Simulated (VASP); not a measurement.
Level of theory: PBE GGA with D3 dispersion (Becke-Johnson damping), VASP's PBE PAW potentials (set 64) (plane waves; VASP).

Gaps are without spin-orbit coupling.

Question: Order these crystals (KF at its measured cell, the others relaxed) by band gap, smallest first: ZnO, P6_3mc (186); TiO2, P4_2/mnm (136); Te2Mo, P6_3/mmc (194); KF, Fm-3m (225).

Answer: Te2Mo, P6_3/mmc (194) (0.59 eV), ZnO, P6_3mc (186) (0.75 eV), TiO2, P4_2/mnm (136) (1.83 eV), KF, Fm-3m (225) (6.16 eV)
